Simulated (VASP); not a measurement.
Level of theory: PBE GGA, VASP's PBE PAW potentials (set 64) (plane waves; VASP).

Input for VASP

### POSCAR
```
Si on Ti
7.6805940
  1.0000000000   0.0000000000   0.0000000000
 -0.5000000000   0.8660253361   0.0000000000
  0.0000000000   0.0000000000   4.0719605801
Ti Si
28 24
Direct
  0.2383325356   0.0484567347   0.2433592572
  0.2441976445   0.0499043091   0.3884134288
  0.1901742669   0.2403052859   0.3123506577
  0.1920050103   0.2307484014   0.4563360940
  0.3810986263   0.4776050265   0.2433851705
  0.3862637024   0.4921136929   0.3908516335
  0.3333330000   0.6666670000   0.3137945818
  0.3333330000   0.6666670000   0.4680754805
  0.5223949735   0.9034935999   0.2433851705
  0.5078863071   0.8941500095   0.3908516335
  0.4797517700   0.0966389636   0.3128470863
  0.4787504053   0.0885812059   0.4654234575
  0.6666670000   0.3333330000   0.2432434799
  0.6666670000   0.3333330000   0.3934977879
  0.6168871936   0.5202482300   0.3128470863
  0.6098308006   0.5212495947   0.4654234575
  0.8101241992   0.7616674644   0.2433592572
  0.8057066646   0.7558023555   0.3884134288
  0.7596947141   0.9498689810   0.3123506577
  0.7692515986   0.9612566089   0.4563360940
  0.9515432653   0.1898758008   0.2433592572
  0.9500956909   0.1942933354   0.3884134288
  0.9033610364   0.3831128064   0.3128470863
  0.9114187941   0.3901691994   0.4654234575
  0.0965064001   0.6189013737   0.2433851705
  0.1058499905   0.6137362976   0.3908516335
  0.0501310190   0.8098257331   0.3123506577
  0.0387433911   0.8079949897   0.4563360940
  0.4878134666   0.4884119020   0.5614532735
  0.1602259426   0.3454712539   0.5316717813
  0.3333330000   0.6666670000   0.6611339955
  0.5006037527   0.4990506709   0.6373669304
  0.1678694152   0.3331793494   0.7589839531
  0.3333330000   0.6666670000   0.7378320457
  0.5115880980   0.9994015646   0.5614532735
  0.1852463112   0.8397740574   0.5316717813
  0.3282482600   0.1636153957   0.6608322950
  0.5009493291   0.0015530818   0.6373669304
  0.1653109342   0.8321305848   0.7589839531
  0.3321632167   0.1647107501   0.7377741896
  0.0005984354   0.5121865334   0.5614532735
  0.6666670000   0.3333330000   0.5327498033
  0.8353661357   0.6717517400   0.6608322950
  0.9984469182   0.4993962473   0.6373669304
  0.6666670000   0.3333330000   0.7581814617
  0.8325465334   0.6678367833   0.7377741896
  0.0000000000   0.0000000000   0.5508558316
  0.6545287461   0.8147536888   0.5316717813
  0.8363846043   0.1646338643   0.6608322950
  0.0000000000   0.0000000000   0.6321779067
  0.6668206506   0.8346890658   0.7589839531
  0.8352892499   0.1674534666   0.7377741896
```

### KPOINTS
```
Automatic mesh
0
Gamma
4 4 1
0 0 0
```

### INCAR
```
ALGO  =  Normal
DIPOL  =  0.5 0.5 0.5
EDIFF  =  1E-6
ENCUT  =  350
GGA  =  PE
IDIPOL  =  3
ISMEAR  =  1
LASPH  =  .TRUE.
LCHARG  =  .FALSE.
LDIPOL  =  .TRUE.
LMAXMIX  =  4
LORBIT  =  11
LREAL  =  Auto
LVHAR  =  .TRUE.
LWAVE  =  .FALSE.
NELM  =  100
NELMIN  =  4
PREC  =  Normal
SIGMA  =  0.1
SYMPREC  =  1E-4
SYSTEM  =  Si on Ti
```

POTCAR, in this order: Ti Si (PBE.64 set). Program: vasp_std. Read from the step before: WAVECAR.

What VASP printed:

File OUTCAR:
```
 ion  position               nearest neighbor table
   1  0.238  0.048  0.243-  27 2.73   3 2.74  11 2.76  13 2.90  17 2.90  21 2.90   9 2.90   5 2.91
                            25 2.91
   2  0.244  0.050  0.388-   4 2.68  28 2.74  10 2.82  14 2.87  11 2.89  27 2.92   3 2.93  12 2.93
                            26 2.97  18 2.97  22 2.97   6 3.00
   3  0.190  0.240  0.312-   5 2.73  21 2.73   1 2.74  15 2.88   7 2.89  23 2.91  22 2.92  27 2.92
                            19 2.92   2 2.93  11 2.94   6 3.02
   4  0.192  0.231  0.456-  30 2.57   2 2.68   6 2.73  22 2.74  28 2.85  20 2.85  16 2.86  12 2.92
                            24 2.98   8 2.98
   5  0.381  0.478  0.243-   3 2.73  15 2.74   7 2.76   9 2.89  25 2.89  17 2.90   1 2.91  13 2.91
                            21 2.91
   6  0.386  0.492  0.391-   4 2.73  10 2.74  26 2.74  18 2.82  16 2.84   7 2.88   8 2.89  15 2.96
                            14 2.96  22 2.97   2 3.00   3 3.02
   7  0.333  0.667  0.314-  25 2.76   9 2.76   5 2.76  26 2.88  10 2.88   6 2.88  27 2.89  19 2.89
                             3 2.89  11 2.91  23 2.91  15 2.91
   8  0.333  0.667  0.468-  12 2.85  24 2.85  16 2.85  26 2.89  10 2.89   6 2.89  36 2.92  30 2.92
                            48 2.92  28 2.98  20 2.98   4 2.98
   9  0.522  0.903  0.243-  19 2.73  11 2.74   7 2.76   5 2.89  25 2.89   1 2.90  21 2.91  13 2.91
                            17 2.91
  10  0.508  0.894  0.391-  20 2.73   6 2.74  26 2.74   2 2.82  12 2.84   7 2.88   8 2.89  11 2.96
                            14 2.96  18 2.97  22 3.00  19 3.02
  11  0.480  0.097  0.313-  13 2.74   9 2.74   1 2.76  15 2.88  23 2.88  19 2.88   2 2.89   7 2.91
                            27 2.91   3 2.94  10 2.96  14 3.02
  12  0.479  0.089  0.465-  42 2.71  14 2.82  10 2.84   8 2.85  20 2.86   4 2.92   2 2.93  16 2.95
                            24 2.95  36 2.95  28 2.98  35 3.12
  13  0.667  0.333  0.243-  23 2.74  11 2.74  15 2.74  21 2.90   1 2.90  17 2.90   9 2.91  25 2.91
                             5 2.91
  14  0.667  0.333  0.393-  24 2.82  12 2.82  16 2.82  22 2.87   2 2.87  18 2.87  10 2.96  26 2.96
                             6 2.96  23 3.02  11 3.02  15 3.02
  15  0.617  0.520  0.313-  13 2.74   5 2.74  17 2.76  11 2.88  23 2.88   3 2.88  18 2.89   7 2.91
                            19 2.91  27 2.94   6 2.96  14 3.02
  16  0.610  0.521  0.465-  42 2.71  14 2.82   6 2.84   8 2.85   4 2.86  28 2.92  18 2.93  12 2.95
                            24 2.95  48 2.95  20 2.98  29 3.12
  17  0.810  0.762  0.243-  19 2.73  27 2.74  15 2.76  13 2.90  21 2.90   1 2.90   5 2.90  25 2.91
                             9 2.91
  18  0.806  0.756  0.388-  28 2.68  20 2.74   6 2.82  14 2.87  15 2.89  19 2.92  27 2.93  16 2.93
                            10 2.97  22 2.97   2 2.97  26 3.00
  19  0.760  0.950  0.312-   9 2.73  17 2.73  21 2.74  11 2.88   7 2.89  15 2.91  18 2.92   3 2.92
                            27 2.92  22 2.93  23 2.94  10 3.02
  20  0.769  0.961  0.456-  48 2.57  22 2.68  10 2.73  18 2.74   4 2.85  28 2.85  12 2.86  24 2.92
...
```

File OSZICAR:
```
       N       E                     dE             d eps       ncg     rms          rms(c)
DAV:   1    -0.335120703276E+03   -0.33512E+03   -0.94008E-01  1928   0.185E+00    0.378E+00
DAV:   2    -0.706352599441E+03   -0.37123E+03   -0.29303E+03  1933   0.860E+01    0.602E+01
DAV:   3    -0.310674430029E+03    0.39568E+03   -0.16264E+03  1553   0.586E+01    0.249E+01
DAV:   4    -0.332941784825E+03   -0.22267E+02   -0.27327E+02  1528   0.285E+01    0.100E+01
DAV:   5    -0.334094920209E+03   -0.11531E+01   -0.49544E+01  1528   0.119E+01    0.317E+00
DAV:   6    -0.334785367552E+03   -0.69045E+00   -0.93075E+00  1616   0.533E+00    0.240E+00
DAV:   7    -0.334785701757E+03   -0.33421E-03   -0.22357E+00  1536   0.332E+00    0.215E+00
DAV:   8    -0.334734436426E+03    0.51265E-01   -0.36108E-01  1576   0.138E+00    0.127E+00
DAV:   9    -0.334726426220E+03    0.80102E-02   -0.31042E-02  1616   0.455E-01    0.106E+00
DAV:  10    -0.334722778729E+03    0.36475E-02   -0.27523E-03  1600   0.132E-01    0.983E-01
DAV:  11    -0.334711111317E+03    0.11667E-01   -0.20403E-02  1608   0.336E-01    0.699E-01
DAV:  12    -0.334705303310E+03    0.58080E-02   -0.18736E-02  1504   0.319E-01    0.479E-01
DAV:  13    -0.334702176941E+03    0.31264E-02   -0.87887E-03  1720   0.200E-01    0.238E-01
DAV:  14    -0.334702098200E+03    0.78741E-04   -0.15345E-03  1384   0.956E-02    0.227E-01
DAV:  15    -0.334702257252E+03   -0.15905E-03   -0.66493E-04  1856   0.532E-02    0.258E-01
DAV:  16    -0.334701662490E+03    0.59476E-03   -0.10701E-03  1760   0.822E-02    0.198E-01
DAV:  17    -0.334701207987E+03    0.45450E-03   -0.13706E-03  1360   0.883E-02    0.102E-01
DAV:  18    -0.334701172072E+03    0.35915E-04   -0.52157E-04  1504   0.564E-02    0.101E-01
DAV:  19    -0.334701158980E+03    0.13092E-04   -0.28628E-04  1512   0.412E-02    0.957E-02
DAV:  20    -0.334701106802E+03    0.52178E-04   -0.11296E-04  1440   0.240E-02    0.770E-02
DAV:  21    -0.334701103492E+03    0.33101E-05   -0.15914E-04  1528   0.281E-02    0.656E-02
DAV:  22    -0.334701105125E+03   -0.16326E-05   -0.10401E-04  1472   0.231E-02    0.548E-02
DAV:  23    -0.334701122687E+03   -0.17562E-04   -0.69575E-05  1520   0.187E-02    0.541E-02
DAV:  24    -0.334701143194E+03   -0.20507E-04   -0.62584E-05  1432   0.139E-02    0.419E-02
DAV:  25    -0.334701148564E+03   -0.53698E-05   -0.30818E-05  1432   0.111E-02    0.305E-02
DAV:  26    -0.334701160711E+03   -0.12148E-04   -0.11470E-05  1408   0.767E-03    0.266E-02
DAV:  27    -0.334701173203E+03   -0.12492E-04   -0.15634E-05  1312   0.947E-03    0.222E-02
DAV:  28    -0.334701181060E+03   -0.78567E-05   -0.29883E-05  1392   0.117E-02    0.163E-02
DAV:  29    -0.334701186835E+03   -0.57746E-05   -0.87531E-06  1256   0.645E-03    0.157E-02
DAV:  30    -0.334701192252E+03   -0.54177E-05   -0.34245E-06   904   0.411E-03    0.127E-02
DAV:  31    -0.334701199723E+03   -0.74712E-05   -0.35531E-06   920   0.323E-03    0.119E-02
DAV:  32    -0.334701204517E+03   -0.47936E-05   -0.13159E-06   696   0.230E-03    0.118E-02
DAV:  33    -0.334701206978E+03   -0.24608E-05   -0.83198E-07   656   0.178E-03    0.104E-02
DAV:  34    -0.334701210063E+03   -0.30847E-05   -0.16571E-06   752   0.306E-03    0.684E-03
DAV:  35    -0.334701211827E+03   -0.17645E-05   -0.11989E-06   720   0.210E-03    0.540E-03
DAV:  36    -0.334701212956E+03   -0.11292E-05   -0.58166E-07   688   0.190E-03    0.425E-03
DAV:  37    -0.334701213496E+03   -0.53957E-06   -0.33417E-07   656   0.112E-03
   1 F= -.33470121E+03 E0= -.33470581E+03  d E =0.137757E-01
```

OUTCAR:
```
------------------------ aborting loop because EDIFF is reached ----------------------------------------
  FORCE on cell =-STRESS in cart. coord.  units (eV):
  Direction    XX          YY          ZZ          XY          YZ          ZX
  --------------------------------------------------------------------------------------
  Total        5.2371049      5.2371041     -3.8766083     -0.0000007      0.0000000     -0.0000000
  in kB        5.2514988      5.2514979     -3.8872629     -0.0000007      0.0000000     -0.0000000
  external PRESSURE =       2.2052446 kB  Pullay stress =       0.0000000 kB
  volume of cell :     1597.79
      direct lattice vectors                 reciprocal lattice vectors
     7.680594000  0.000000000  0.000000000     0.130198263  0.075170008  0.000000000
    -3.840297000  6.651589000  0.000000000     0.000000000  0.150340016  0.000000000
     0.000000000  0.000000000 31.275076000     0.000000000  0.000000000  0.031974343
 POSITION                                       TOTAL-FORCE (eV/Angst)
 -----------------------------------------------------------------------------------
      1.64445      0.32231      7.61108         0.008883      0.025445      0.121747
      1.68394      0.33194     12.14766         0.035905      0.022382     -0.005225
      0.53781      1.59841      9.76879        -0.029038      0.026912     -0.075771
      0.58857      1.53484     14.27195        -0.046289      0.022015     -0.011430
      1.09292      3.17683      7.61189        -0.020517      0.018070      0.081623
      1.07687      3.27334     12.22391         0.089971     -0.005408      0.056166
     -0.00000      4.43439      9.81395        -0.000000     -0.000000     -0.114047
     -0.00000      4.43439     14.63910        -0.000000     -0.000000     -0.092795
      0.54262      6.00967      7.61189        -0.005391     -0.026803      0.081623
      0.46707      5.94752     12.22391        -0.040302      0.080621      0.056166
      3.31366      0.64280      9.78432         0.028841      0.044693     -0.055848
      3.33691      0.58921     14.55615         0.012234      0.082909      0.073670
      3.84030      2.21719      7.60746        -0.000000     -0.000000      0.033285
      3.84030      2.21719     12.30667        -0.000000     -0.000000     -0.038323
      2.74015      3.46048      9.78432         0.024285     -0.047323     -0.055848
      2.68211      3.46714     14.55615         0.065684     -0.052049      0.073670
      3.29721      5.06630      7.61108         0.017595     -0.020415      0.121747
      3.28580      5.02729     12.14766         0.001431     -0.042286     -0.005225
      2.18713      6.31814      9.76879        -0.008788     -0.038604     -0.075771
      2.21680      6.39388     14.27195         0.004078     -0.051095     -0.011430
      6.57924      1.26298      7.61108        -0.026477     -0.005030      0.121747
      6.55116      1.29236     12.14766        -0.037336      0.019903     -0.005225
      5.46708      2.54831      9.78432        -0.053126      0.002630     -0.055848
      5.50187      2.59525     14.55615        -0.077918     -0.030860      0.073670
     -1.63554      4.11668      7.61189         0.025908      0.008733      0.081623
     -1.54394      4.08232     12.22391        -0.049669     -0.075213      0.056166
     -2.72494      5.38663      9.76879         0.037826      0.011691     -0.075771
     -2.80537      5.37445     14.27195         0.042210      0.029079     -0.011430
      1.87105      3.24872     17.55949         0.115302      0.123434     -0.086741
     -0.09608      2.29793     16.62808        -0.121588      0.141392      0.048339
     -0.00000      4.43439     20.67702        -0.000000     -0.000000      0.034598
      1.92843      3.31948     19.93370        -0.034082     -0.025728      0.025487
      0.00983      2.21617     23.73728         0.021505     -0.017221      0.046818
     -0.00000      4.43439     23.07575        -0.000000     -0.000000      0.022795
      0.09130      6.64761     17.55949        -0.164548      0.038137     -0.086741
     -1.80218      5.58583     16.62808         0.183244      0.034602      0.048339
      1.89281      1.08830     20.66758        -0.023099      0.021105     -0.043955
      3.84162      0.01033     19.93370         0.039322     -0.016652      0.025487
     -1.92594      5.53499     23.73728        -0.025667     -0.010013      0.046818
      1.91867      1.09559     23.07394        -0.010440      0.001483     -0.049781
     -1.96235      3.40685     17.55949         0.049246     -0.161571     -0.086741
      3.84030      2.21719     16.66179        -0.000000     -0.000000      0.049824
      3.83638      4.46822     20.66758         0.029827      0.009452     -0.043955
      5.75084      3.32178     19.93370        -0.005240      0.042380      0.025487
      3.84030      2.21719     23.71218        -0.000000     -0.000000     -0.028978
      3.82976      4.44218     23.07394         0.006504      0.008300     -0.049781
      0.00000      0.00000     17.22806        -0.000000     -0.000000     -0.156115
      1.89827      5.41941     16.62808        -0.061655     -0.175995      0.048339
      5.79169      1.09508     20.66758        -0.006728     -0.030557     -0.043955
      0.00000      0.00000     19.77141        -0.000000     -0.000000     -0.085540
      1.91612      5.55201     23.73728         0.004162      0.027234      0.046818
      5.77245      1.11383     23.07394         0.003936     -0.009783     -0.049781
 -----------------------------------------------------------------------------------
    total drift:                                0.000162     -0.000112      0.002233
  FREE ENERGIE OF THE ION-ELECTRON SYSTEM (eV)
  ---------------------------------------------------
  free  energy   TOTEN  =      -334.7012134959 eV

  energy  without entropy=     -334.7149892314  energy(sigma->0) =     -334.70580541

 total charge

# of ion       s       p       d       tot
------------------------------------------
    1        0.568   0.458   2.388   3.414
    2        0.557   0.604   2.403   3.564
    3        0.562   0.615   2.417   3.594
    4        0.550   0.586   2.466   3.603
    5        0.569   0.455   2.396   3.419
    6        0.562   0.614   2.418   3.595
    7        0.568   0.634   2.423   3.624
    8        0.500   0.526   2.375   3.400
    9        0.569   0.455   2.396   3.419
   10        0.562   0.614   2.418   3.595
   11        0.564   0.623   2.413   3.600
   12        0.513   0.541   2.381   3.435
   13        0.569   0.457   2.394   3.420
   14        0.538   0.599   2.350   3.487
   15        0.564   0.623   2.413   3.600
   16        0.513   0.541   2.381   3.435
   17        0.568   0.458   2.388   3.414
   18        0.557   0.604   2.403   3.564
   19        0.562   0.615   2.417   3.594
   20        0.550   0.586   2.466   3.603
   21        0.568   0.458   2.388   3.414
   22        0.557   0.604   2.403   3.564
   23        0.564   0.623   2.413   3.600
   24        0.513   0.541   2.381   3.435
   25        0.569   0.455   2.396   3.419
   26        0.562   0.614   2.418   3.595
   27        0.562   0.615   2.417   3.594
   28        0.550   0.586   2.466   3.603
   29        0.770   0.883   0.000   1.653
   30        0.757   0.925   0.000   1.682
   31        0.764   0.905   0.000   1.669
   32        0.764   0.926   0.000   1.690
...
```
(Selected blocks of OUTCAR.)

This is a static run at fixed atoms, and its self-consistent cycle converged. Forces of up to 0.19 eV/Å remain, so the structure is not fully relaxed.

The cell is a stack of two materials on one in-plane lattice.
